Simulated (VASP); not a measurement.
# NaGa (Fm-3m) in VASP: single point with PBE

Aim: the single point of NaGa with PBE.

All numbers are computed with VASP 6.6.1; they aren't measurements. Logs are shortened: lines on timing, memory, paths and dates and some standing lists are left out, and cuts for length are marked.

**1. The cell of the first run**

It takes space group Fm-3m (No. 225, cubic). The conventional cell has a = 5.492 Å, b = 5.492 Å, c = 5.492 Å, α = 90.00°, β = 90.00°, γ = 90.00°. Within 3.6 Å of Na (site symmetry m-3m) lie 6 Ga at 2.75 Å. Ga (site symmetry m-3m) has 6 Na at 2.75 Å within 3.6 Å.

**2. Single point, PBE**

POSCAR reads:

```
NaGa
1.0
    0.0000000000      2.7460500000      2.7460500000
    2.7460500000      0.0000000000      2.7460500000
    2.7460500000      2.7460500000      0.0000000000
Na Ga
1 1
Direct
    0.0000000000      0.0000000000      0.0000000000
    0.5000000000      0.5000000000      0.5000000000
```

INCAR.step1 reads:

```
  ALGO = Normal
  EDIFF = 1E-6
  ENCUT = 400
  GGA = PE
  GGA_COMPAT = F
  ISIF = 2
  ISMEAR = -1
  LASPH = T
  LCHARG = T
  LORBIT = 11
  LREAL = F
  LWAVE = F
  NBANDS = 17
  NEDOS = 2001
  NELM = 120
  PREC = Accurate
  SIGMA = 0.0888
```

KPOINTS.step1 reads:

```
k-points
0
Gamma
  11 11 11
```

INCAR.step2 reads:

```
  ALGO = Normal
  EDIFF = 1E-6
  ENCUT = 400
  GGA = PE
  GGA_COMPAT = F
  ICHARG = 11
  ISIF = 2
  ISMEAR = -5
  LASPH = T
  LCHARG = F
  LORBIT = 11
  LREAL = F
  LWAVE = F
  NEDOS = 1001
  NELM = 120
  PREC = Accurate
  SIGMA = 0.0888
```

KPOINTS.step2 reads:

```
k-points
0
Gamma
  17 17 17
```

Potentials or basis: VASP PAW PBE potentials, release 64 (Na_pv, Ga_d).

Started as:

```
cat potpaw_PBE.64/Na_pv/POTCAR potpaw_PBE.64/Ga_d/POTCAR > POTCAR
cp INCAR.step1 INCAR
cp KPOINTS.step1 KPOINTS
mpirun -np 1 vasp_std > vasp.out
cp INCAR.step2 INCAR
cp KPOINTS.step2 KPOINTS
mpirun -np 1 vasp_std > vasp.out
```

OUTCAR:

```text
EDIFF = 1E-6
   ENCUT = 400
   GGA = PE
   ICHARG = 11
   ISIF = 2
   ISMEAR = -5
   LASPH = T
   LORBIT = 11
   LREAL = F
   NELM = 120
   PREC = Accurate

 ion  position               nearest neighbor table
   1  0.000  0.000  0.000-   2 2.75   2 2.75   2 2.75   2 2.75   2 2.75   2 2.75
   2  0.500  0.500  0.500-   1 2.75   1 2.75   1 2.75   1 2.75   1 2.75   1 2.75

  LATTYP: Found a face centered cubic cell.
 ALAT       =     5.4921000000

  Lattice vectors:

 A1 = (   0.0000000000,   2.7460500000,   2.7460500000)
 A2 = (   2.7460500000,   0.0000000000,   2.7460500000)
 A3 = (   2.7460500000,   2.7460500000,   0.0000000000)

Analysis of symmetry for initial positions (statically):
=====================================================================
 Subroutine PRICEL returns:
 Original cell was already a primitive cell.

 Routine SETGRP: Setting up the symmetry group for a
 face centered cubic supercell.

 Subroutine GETGRP returns: Found 48 space group operations
 (whereof 48 operations were pure point group operations)
 out of a pool of 48 trial point group operations.

The static configuration has the point symmetry O_h .

Analysis of symmetry for dynamics (positions and initial velocities):
=====================================================================
 Subroutine PRICEL returns:
 Original cell was already a primitive cell.

 Routine SETGRP: Setting up the symmetry group for a
 face centered cubic supercell.

 Subroutine GETGRP returns: Found 48 space group operations
 (whereof 48 operations were pure point group operations)
 out of a pool of 48 trial point group operations.

The dynamic configuration has the point symmetry O_h .

 Subroutine INISYM returns: Found 48 space group operations
 (whereof 48 operations are pure point group operations),
 and found     1 'primitive' translations

----------------------------------------------------------------------------------------

                                     Primitive cell

  volume of cell :      41.4148

  direct lattice vectors                    reciprocal lattice vectors
     0.000000000  2.746050000  2.746050000    -0.182079714  0.182079714  0.182079714
     2.746050000  0.000000000  2.746050000     0.182079714 -0.182079714  0.182079714
     2.746050000  2.746050000  0.000000000     0.182079714  0.182079714 -0.182079714

  length of vectors
     3.883501153  3.883501153  3.883501153     0.315371317  0.315371317  0.315371317

  position of ions in fractional coordinates (direct lattice)
     0.000000000  0.000000000  0.000000000
     0.500000000  0.500000000  0.500000000

  ion indices of the primitive-cell ions
   primitive index   ion index
                 1           1
                 2           2

----------------------------------------------------------------------------------------

 KPOINTS: k-points

Automatic generation of k-mesh.
 Grid dimensions read from file:
 generate k-points for:   17   17   17

 Generating k-lattice:

  Cartesian coordinates                     Fractional coordinates (reciprocal lattice)
    -0.010710571  0.010710571  0.010710571     0.058823529  0.000000000  0.000000000
     0.010710571 -0.010710571  0.010710571     0.000000000  0.058823529  0.000000000
     0.010710571  0.010710571 -0.010710571     0.000000000  0.000000000  0.058823529

  Length of vectors
     0.018551254  0.018551254  0.018551254

  Shift w.r.t. Gamma in fractional coordinates (k-lattice)
     0.000000000  0.000000000  0.000000000

 TETIRR: Found    693 inequivalent tetrahedra from    29478

 Subroutine IBZKPT returns following result:
 ===========================================

 Found    165 irreducible k-points:

 Following reciprocal coordinates:
            Coordinates               Weight
  0.000000  0.000000  0.000000      1.000000
  0.058824  0.000000  0.000000      8.000000
  0.117647  0.000000  0.000000      8.000000
  0.176471  0.000000  0.000000      8.000000
  0.235294  0.000000  0.000000      8.000000
  0.294118  0.000000  0.000000      8.000000
[... 16 lines left out ...]
 -0.176471  0.058824  0.000000     24.000000
 -0.117647  0.058824  0.000000     24.000000
 [... further k-points ...]
   k-points           NKPTS =    165   k-points in BZ     NKDIM =    165   number of bands    NBANDS=     14
   number of dos      NEDOS =   1001   number of ions     NIONS =      2
   total plane-waves  NPLWV =  21952
   dimension x,y,z NGX =    28 NGY =   28 NGZ =   28
   dimension x,y,z NGXF=    56 NGYF=   56 NGZF=   56
   ions per type =               1   1
   NGX,Y,Z   is equivalent  to a cutoff of  11.99, 11.99, 11.99 a.u.
   NGXF,Y,Z  is equivalent  to a cutoff of  23.97, 23.97, 23.97 a.u.
 SYSTEM =  unknown system
   PREC   = accura    normal or accurate (medium, high low for compatibility)
   ISTART =      0    job   : 0-new  1-cont  2-samecut
   ICHARG =     11    charge: 1-file 2-atom 10-const
   ISPIN  =      1    spin polarized calculation?
   LNONCOLLINEAR =      F non collinear calculations
   LSORBIT =      F    spin-orbit coupling
   LASPH  =      T    aspherical Exc in radial PAW
   ENCUT  =  400.0 eV  29.40 Ry    5.42 a.u.   6.33  6.33  6.33*2*pi/ulx,y,z
   NELM   =    120;   NELMIN=  2; NELMDL=  0     # of ELM steps
   EDIFF  = 0.1E-05   stopping-criterion for ELM
   LREAL  =      F    real-space projection
   EDIFFG = 0.1E-04   stopping-criterion for IOM
   NSW    =      0    number of steps for IOM
   IBRION =     -1    ionic relax: 0-MD 1-quasi-New 2-CG
   NFREE  =      0    steps in history (QN), initial steepest desc. (CG)
   ISIF   =      2    stress and relaxation
   ISYM   =      2    0-nonsym 1-usesym 2-fastsym
   POTIM  = 0.5000    time-step for ionic-motion
   TEBEG  =    0.0;   TEEND  =   0.0 temperature during run
   PSTRESS=    0.0 pullay stress
   NELECT =      20.0000    total number of electrons
   NUPDOWN=      -1.0000    fix difference up-down
   EMIN   =  10.00;   EMAX   =-10.00  energy-range for DOS
   EFERMI =   0.00;   METHOD = LEGACY
   ISMEAR =    -5;   SIGMA  =   0.09  broadening in eV -4-tet -1-fermi 0-gaus
   EFERMI_NEDOS =   21; number of points for ismear=-14 and -15
   IALGO  =     38    algorithm
   IMIX   =      4    mixing-type and parameters
     AMIX     =   0.40;   BMIX     =  1.00
     AMIX_MAG =   1.60;   BMIX_MAG =  1.00
  volume/ion in A,a.u.               =      20.71       139.74
  Fermi-wavevector in a.u.,A,eV,Ry     =   1.284398  2.427161 22.445246  1.649679
  Thomas-Fermi vector in A             =   2.416594
   LORBIT       =     11    0 simple, 1 ext, 2 COOP (PROOUT), +10 PAW based schemes
   GGA     = PE    functional components
   LHFCALC =     F    Hartree Fock is set to
   AEXX    =    0.0000 exact exchange contribution
   IVDW    =     0    specifies the selected vdW correction
   LEPSILON=     F    determine dielectric tensor
   LRPA    =     F    only Hartree local field effects (RPA)
 non-spin polarized calculation
 Fermi weights with tetrahedron method with Bloechl corrections
  energy-cutoff  :      400.00
  volume of cell :       41.41
 maximum number of plane-waves:       765
 NGX is ok and might be reduce to    28

 number of electron      20.0000019 magnetization

 Free energy of the ion-electron system (eV)
  ---------------------------------------------------
  ext. energy  EPLUGINS =         0.00000000
  ---------------------------------------------------
  free energy    TOTEN  =        -3.34742705 eV

  energy without entropy =       -3.34742705  energy(sigma->0) =       -3.34742705

 E-fermi :   3.2757     XC(G=0):  -9.3836

 val. band max:        3.3200632573   @ k =  -0.1765   0.2353   0.0588
 cond. band min:       3.2610569644   @ k =  -0.2353   0.2941   0.0588
 fundamental gap:     -0.0590062929
 Fermi energy:         3.2757042302

 k-point     1 :       0.0000    0.0000    0.0000
  band No.  band energies     occupation
      1     -20.7703      2.00000
      2     -20.7703      2.00000
      3     -20.7703      2.00000
      4     -11.8129      2.00000
      5     -11.8129      2.00000
      6     -11.8011      2.00000
      7     -11.8011      2.00000
      8     -11.8011      2.00000
      9      -4.8816      2.00000
     10       7.8878      0.00000
     11       7.8878      0.00000
     12       7.8878      0.00000
     13      11.4258      0.00000
     14      11.4258      0.00000

 k-point     2 :       0.0588    0.0000    0.0000
  band No.  band energies     occupation
      1     -20.7715      2.00000
      2     -20.7704      2.00000
      3     -20.7704      2.00000
      4     -11.8125      2.00000
      5     -11.8125      2.00000
      6     -11.8009      2.00000
      7     -11.8004      2.00000
      8     -11.8004      2.00000
      9      -4.8327      2.00000
     10       7.4314      0.00000
     11       7.8126      0.00000
     12       7.8126      0.00000
     13      11.2271      0.00000
     14      11.5462      0.00000

 k-point     3 :       0.1176    0.0000    0.0000
  band No.  band energies     occupation
      1     -20.7754      2.00000
      2     -20.7711      2.00000
      3     -20.7711      2.00000
      4     -11.8118      2.00000
      5     -11.8118      2.00000
      6     -11.8007      2.00000
      7     -11.7985      2.00000
      8     -11.7985      2.00000
      9      -4.6867      2.00000
     10       6.4186      0.00000
     11       7.6197      0.00000
     12       7.6197      0.00000
     13      10.8350      0.00000
     14      11.8465      0.00000
[... 324 lines left out ...]
 k-point    23 :      -0.1765    0.0588    0.0000
  band No.  band energies     occupation
      1     -20.7839      2.00000
      2     -20.7735      2.00000
      3     -20.7725      2.00000
      4     -11.8112      2.00000
      5     -11.8106      2.00000
      6     -11.8004      2.00000
      7     -11.7948      2.00000
      8     -11.7920      2.00000
      9      -4.3049      2.00000
     10       4.8558      0.00000
     11       6.7169      0.00000
     12       7.4718      0.00000
     13      10.6308      0.00000
     14      12.0030      0.00000

 k-point    24 :      -0.1176    0.0588    0.0000
  band No.  band energies     occupation
      1     -20.7781      2.00000
      2     -20.7722      2.00000
      3     -20.7714      2.00000
      4     -11.8116      2.00000
      5     -11.8115      2.00000
      6     -11.8010      2.00000
      7     -11.7979      2.00000
      8     -11.7959      2.00000
      9      -4.5742      2.00000
     10       6.0001      0.00000
     11       7.0150      0.00000
     12       7.6977      0.00000
     13      10.8970      0.00000
     14      11.7737      0.00000

 [... further k-points ...]
[... 5 lines left out ...]
  --------------------------------------------------------------------------------------
  -------------------------------------------------------------------------------------
  Total        2.3535073      2.3535073      2.3535073     -0.0000000      0.0000000     -0.0000000
  in kB       91.0480844     91.0480844     91.0480844     -0.0000000      0.0000000     -0.0000000
  external PRESSURE =      91.0480844 kB  Pullay stress =       0.0000000 kB

 VOLUME and BASIS-vectors are now :
 -----------------------------------------------------------------------------
  energy-cutoff  :      400.00
  volume of cell :       41.41
      direct lattice vectors                 reciprocal lattice vectors
     0.000000000  2.746050000  2.746050000    -0.182079714  0.182079714  0.182079714
     2.746050000  0.000000000  2.746050000     0.182079714 -0.182079714  0.182079714
     2.746050000  2.746050000  0.000000000     0.182079714  0.182079714 -0.182079714

 POSITION                                       TOTAL-FORCE (eV/Angst)
 -----------------------------------------------------------------------------------
      0.00000      0.00000      0.00000        -0.000000      0.000000     -0.000000
      2.74605      2.74605      2.74605         0.000000      0.000000      0.000000
 -----------------------------------------------------------------------------------
    total drift:                                0.000000      0.000000      0.000000

  FREE ENERGIE OF THE ION-ELECTRON SYSTEM (eV)
  ---------------------------------------------------
  free  energy   TOTEN  =        -3.3474270460 eV

  energy  without entropy=       -3.3474270460  energy(sigma->0) =       -3.34742705

 total charge

# of ion       s       p       d       tot
------------------------------------------
    1        0.125   6.016   0.000   6.142
    2        1.129   0.515   9.915  11.559
--------------------------------------------------
tot          1.254   6.531   9.915  17.700
```

Wall time 1.8 min (1 thread of Intel Xeon 8259CL, shared host); peak memory 0.19 GiB.

What came out:

```
Valence electrons inside the program's atomic spheres : Na 6.14; Ga 11.56
```
